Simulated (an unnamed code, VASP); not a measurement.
## SnGe in two plane-wave programs

Wanted: the spread between two codes on one cell, functional and k mesh. The cell is generated by rule, not measured, and may not be a known phase. The cell is taken from a series of runs on this material, whose earlier steps may have relaxed, scaled, displaced or heated it; both programs get it as it stands.

Method: plane waves, with VASP 6.6.1 beside it; LDA, in the unnamed code.

The structure was built from a prototype and need not be the compound's stable phase.

## Step 1: The structure

Symmetry: P6_3/mmc, No. 194, hexagonal system. Conventional cell: a = 4.671 Å, b = 4.671 Å, c = 5.725 Å, α = 90.00°, β = 90.00°, γ = 120.00°. Nearest to Sn lie 5 Ge at 2.70 to 2.86 Å. Nearest to Ge lie 5 Sn at 2.70 to 2.86 Å. Farther neighbours are not listed.

## Step 2: unnamed code: zone-centre phonons, LDA

The unnamed code runs on its PAW soft_1 files.

Second derivatives magnify differences that forces hide, and they need a tight electronic threshold.

File input.yaml:

```yaml
crystal:
  lattice:
    - [4.6708058325, 0.0, 0.0]
    - [-2.3354029162, 4.0450365071, 0.0]
    - [0.0, 0.0, 5.7245956102]
  atoms:
    - { symbol: Sn, position: [0.3333333333, 0.6666666667, 0.25] }
    - { symbol: Sn, position: [0.6666666667, 0.3333333333, 0.75] }
    - { symbol: Ge, position: [0.6666666667, 0.3333333333, 0.25] }
    - { symbol: Ge, position: [0.3333333333, 0.6666666667, 0.75] }
kpoints:
  mp_grid: { grid: [12, 12, 8] }
hamiltonian:
  xc: lda
  pseudopotentials: { kind: paw, paw: { folder: soft_1 }, xc_functional: pbe }
scf:
  occupations: { method: methfessel_paxton, width: 0.2 }
output:
  eigenvalues: true
phonons:
  method: dfpt
```

Command:

```console
dft run input.yaml --threads 4 --pin off --max-ram 10240MiB --backend cpu --events-out ev --progress --plain --runs-dir out
```

Numbers of over 12 decimals in the logs are rounded to 6 here.

The program printed:

```text
zone centre: on kpoints.mp_grid the ground state, and the responses unless they are solved on pairs of k-points, stand on 215 of the mesh's 1152 k-points, reduced under 4 symmetry operations, with k and −k counted as one. Each operation leaves every solved displacement unchanged or reverses it
Engine: dft, aarch64-unknown-linux-gnu
Pseudopotentials: kind: paw
Pseudopotential: Sn, paw, valence charge 14, recommended cutoff 420 eV (normal), soft_1/Sn.paw
Pseudopotential: Ge, paw, valence charge 14, recommended cutoff 420 eV (normal), soft_1/Ge.paw
Functional definition: SPW92
  exchange = slater_x
  correlation = pw_c
Crystal: 4 atoms, lattice volume = 108.158 Å³
Basis set: ecut = 420 eV, 2149 PW (Γ), exchange–correlation on 64×64×80 points (8 copies of the dense FFT grid, shifted against one another)
Bands: 34, of which v1, the nominal top of the filled ones, is band 28 counted from 1 (27 counted from 0)
Symmetry: 24 space group operations
k-points: 215 of 1152 (irreducible under 4 space group operations, time reversal used)
Non-local potential: Sn, projectors of the file, l = 0: 2, l = 1: 2, l = 2: 2, l = 3: 1
Non-local potential: Ge, projectors of the file, l = 0: 2, l = 1: 2, l = 2: 3, l = 3: 1
PAW form: soft (Blöchl's): semilocal exchange-correlation on the pseudo side does not see the compensation charge
PAW frozen core: Sn, regenerated for the run's functional, and the local potential with it (the file was generated under x = pbe(κ = 0.804, μ = 0.219515), c = pbe(β = 0.066725))
PAW frozen core: Ge, regenerated for the run's functional, and the local potential with it (the file was generated under x = pbe(κ = 0.804, μ = 0.219515), c = pbe(β = 0.066725))
PAW one-centre angular grid: Sn, 590 points (default); XC on 64 Gauss nodes
PAW one-centre angular grid: Ge, 590 points (default); XC on 64 Gauss nodes
Initial density: superposition of atomic densities (chi_scale 0.1, normalization cell, long waves kept (reshape's long-wave potential 0.00 eV rms))
Initial wavefunctions: pseudopotential atomic-orbital guess
Functional: x = slater, c = lda
SCF iter   1: F=—  HF=-20189.874119 eV  |F-HF|=—  |Δ(HF+E_count)|=         —  Δρ=2.10e-2  dr2=6.25e-1  ethr=3.10e-3  ⟨swp⟩=6.0  Hψ=31348  notcnv=0
preconditioner: auto → LDOS  [metal: Δε(μ)=0.005 eV  Ē_g=20.699 eV  σ=0.200 eV  W_gap=0.02  n_scr=22 (ndim 8)  ℏωp=26.7 eV  f_vac=0.045  D(μ)=2.05/eV (n_scr^D=8)  β→1.0]
SCF iter   2: F=—  HF=-20189.697682 eV  |F-HF|=—  |Δ(HF+E_count)|=   1.76e-1  S|Δr|=    0.00e0  Δρ=7.36e-3  dr2=4.48e-2  ethr=1.12e-3  ⟨swp⟩=2.0  Hψ=13957  notcnv=0  defer=233
SCF iter   3: F=—  HF=-20189.685745 eV  |F-HF|=—  |Δ(HF+E_count)|=   1.19e-2  S|Δr|=    0.00e0  Δρ=4.00e-3  dr2=1.18e-2  ethr=8.00e-5  ⟨swp⟩=2.0  Hψ=13543  notcnv=0  defer=233
SCF iter   4: F=—  HF=-20189.673685 eV  |F-HF|=—  |Δ(HF+E_count)|=   1.21e-2  S|Δr|=    0.00e0  Δρ=6.20e-4  dr2=4.50e-4  ethr=2.10e-5  ⟨swp⟩=2.0  Hψ=13100  notcnv=0  defer=233
SCF iter   5: F=—  HF=-20189.673435 eV  |F-HF|=—  |Δ(HF+E_count)|=   2.50e-4  S|Δr|=    0.00e0  Δρ=2.09e-4  dr2=4.21e-5  ethr=8.03e-7  ⟨swp⟩=2.0  Hψ=13125  notcnv=0  defer=233
SCF iter   6: F=—  HF=-20189.673425 eV  |F-HF|=—  |Δ(HF+E_count)|=   1.02e-5  S|Δr|=    0.00e0  Δρ=4.79e-5  dr2=2.89e-6  ethr=7.51e-8  ⟨swp⟩=2.0  Hψ=12991  notcnv=0  defer=233
SCF iter   7: F=—  HF=-20189.673423 eV  |F-HF|=—  |Δ(HF+E_count)|=   2.01e-6  S|Δr|=    0.00e0  Δρ=7.06e-6  dr2=4.82e-8  ethr=5.15e-9  ⟨swp⟩=2.0  Hψ=8948  notcnv=0  defer=233
SCF iter   8: F=—  HF=-20189.673423 eV  |F-HF|=—  |Δ(HF+E_count)|=   2.51e-9  S|Δr|=    0.00e0  Δρ=6.30e-7  dr2=3.75e-10  ethr=8.62e-11  ⟨swp⟩=2.3  Hψ=12233  notcnv=0  defer=233
SCF iter   9: F=—  HF=-20189.673423 eV  |F-HF|=—  |Δ(HF+E_count)|=  4.37e-11  S|Δr|=    0.00e0  Δρ=9.12e-8  dr2=8.96e-12  ethr=1.00e-12  ⟨swp⟩=10.5  Hψ=42789  notcnv=0
SCF iter  10: F=-20189.673423 eV  HF=-20189.673423 eV  |F-HF|=3.64e-12  |Δ(HF+E_count)|=  3.64e-12  S|Δr|=    0.00e0  Δρ=1.70e-8  dr2=2.93e-13  ethr=1.00e-12  ⟨swp⟩=5.8  Hψ=31805  notcnv=0
SCF 1 converged in 10 iterations: F = -20189.673423 eV  dr2 = 2.93e-13
  greatest PAW one-centre occupation: 0.998 electrons in one spin orbital (limit 2), on the Ge atom at site 3 (counted from 0), in its partial waves of l = 2
DFPT response loops at Γ: preconditioner auto → Kerker (q_TF=auto, 2.445 Å⁻¹) (partly filled bands, converged f_vac=0.095); β = 1.00, the filter's whole step (`scf.mixing.beta` (0.50) is not read by the response loops under this deck's `scf.mixing.preconditioner`; to damp them name `kerker` or `kerker_dos`, under which they read `scf.mixing.beta`, and type it under 1.00, their step now; both keys bind the ground state too); Broyden in place of MSR1
SCF converged after 10 iterations
Stability not checked: this state was not tested for a lower state beside it, because cold or Methfessel-Paxton smearing, or corrected tetrahedra, fill the levels in a way that the test cannot read (fill_not_monotonic; see scf.lower_state_search)
Free energy (F): -20189.673423 eV
Harris-Foulkes:  -20189.673423 eV  (|F-HF|=3.64e-12)
Internal energy: -20189.670744 eV  (E = F + TS)
E sigma→0 (E₀):  -20189.672753 eV
Entropy (-TS):   -0.002679 eV (-0.670 meV/atom)
Fermi energy:    8.105287 eV
--- Per-component energies (eV) ---
  E_band       = -535.773607
  E_kinetic    = 524.975151
  E_local      = -7083.471252  (includes V_loc(G=0)·N_el)
  E_nonlocal   = 736.515189
  E_hartree    = 3406.264443
  E_xc         = -393.854954
  E_vxc        = -294.592852  (∫ρ·V_xc dr)
  E_paw        = -12314.254524  (= ΣΔE_a)
  E_vpaw       = -1231.729304  (= ΣTr[D̂ρ^β])
  E_aug_tail   = 0.000575  (compensation charges beyond the density's cutoff)
  E_ewald      = -5070.511807
  E_core_change = 4.666435  (= ΣΔE_core)
  E_smearing   = -0.002679  (= −TS)
  E_closure    = -0.000000  (closes the sum)
  Σ components = -20189.673423   (vs F -20189.673423, Δ=0.00e0)
--- Band table (eV; the first three rows and the last of 215) ---
  k-point 0: bands = [... 24 lower, 5.8200, 5.8200, 7.5873, 8.3760, 8.3760, 8.4638, 9.7900, 9.7900, ... 2 higher]
  k-point 1: bands = [... 24 lower, 5.8882, 5.8882, 6.8500, 8.2249, 8.2249, 9.3543, 9.8446, 9.8446, ... 2 higher]
  k-point 2: bands = [... 24 lower, 5.9512, 6.0897, 6.0897, 7.8342, 7.8342, 10.0277, 10.0277, 10.6808, ... 2 higher]
  k-point 214: bands = [... 24 lower, 4.9975, 4.9975, 9.0296, 9.0296, 9.8907, 9.8907, 11.1760, 11.1760, ... 2 higher]
--- Phonons (Γ-DFPT): 4 representative perturbations + reference, on 215 of 1152 k-points (Σ response iterations 12) ---
  k mesh reduced under 4 symmetry operations, with k and −k counted as one. Each operation leaves every solved displacement unchanged or reverses it
  ASR residual: 2.535e-5 → 0.000e0 eV/Å²; symmetrization residual: 1.160e-5 eV/Å²
  ASR residual per site (eV/Å²): 2.54e-5 2.54e-5 2.52e-5 2.52e-5
  Γ frequencies (cm⁻¹): 0.00 0.00 0.00 34.55 34.55 36.25 107.48 115.26 195.06 195.06 199.44 199.44
  non-analytic LO–TO correction: not included (Born effective charges unavailable; polar crystals: no LO–TO splitting at Γ)
```

Run time: 96 s. Hardware: 4 threads of Arm Neoverse V1, shared host; peak memory 2.5 GiB.

[end of part 1 of 3]

[Lines on the potential files, build, host, timing and source positions are cut from VASP's logs without a mark.]

[Logs are printed without paths, hosts, clocks, repeated set-up lines and the standing remarks that a program may print on its own settings, such as how far it seeks lower states.]

[Hosts, paths, dates, database ids (printed as entryN), source tags and the programs' standing remarks are cut or masked in the printed files.]

[VASP runs that did not converge can be left out without a line of their own.]
